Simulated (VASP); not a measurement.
The cell holds one Ru (hcp) (0 0 0 1) slab, with vacuum along c, ions free to move until forces fall under 0.03 eV/Å, no reconstruction beyond this cell, dipole correction on.

Consider the following.

```yaml
crystal:
  lattice:
    - [2.70895, 0.00000, 0.00000]
    - [-1.35448, 2.34602, 0.00000]
    - [0.00000, 0.00000, 27.74602]
  atoms:
    - { symbol: Ru, position: [0.66667, 0.33333, 0.38414] }
    - { symbol: Ru, position: [0.33333, 0.66667, 0.31019] }
    - { symbol: Ru, position: [0.66667, 0.33333, 0.53912] }
    - { symbol: Ru, position: [0.33333, 0.66667, 0.46088] }
    - { symbol: Ru, position: [0.66667, 0.33333, 0.68981] }
    - { symbol: Ru, position: [0.33333, 0.66667, 0.61586] }
```

Calculation: r2SCAN meta-GGA, VASP's PBE PAW potentials (set 64) (plane waves; VASP). Run with 400 eV cut-off, 12×12×1 Γ-centred mesh, first-order Methfessel-Paxton smearing of 0.10 eV, potentials Ru_pv.

```json
{
 "surface_energy": "about 2.8 J/m² (rough: one six-layer slab, not converged with thickness)",
 "work_function": "5.09 eV",
 "band gap (on the k-mesh)": "none (metal, semimetal or under 0.01 eV)"
}
```

The cell is a thin slab with vacuum, built from Ru (hcp): (001) face.
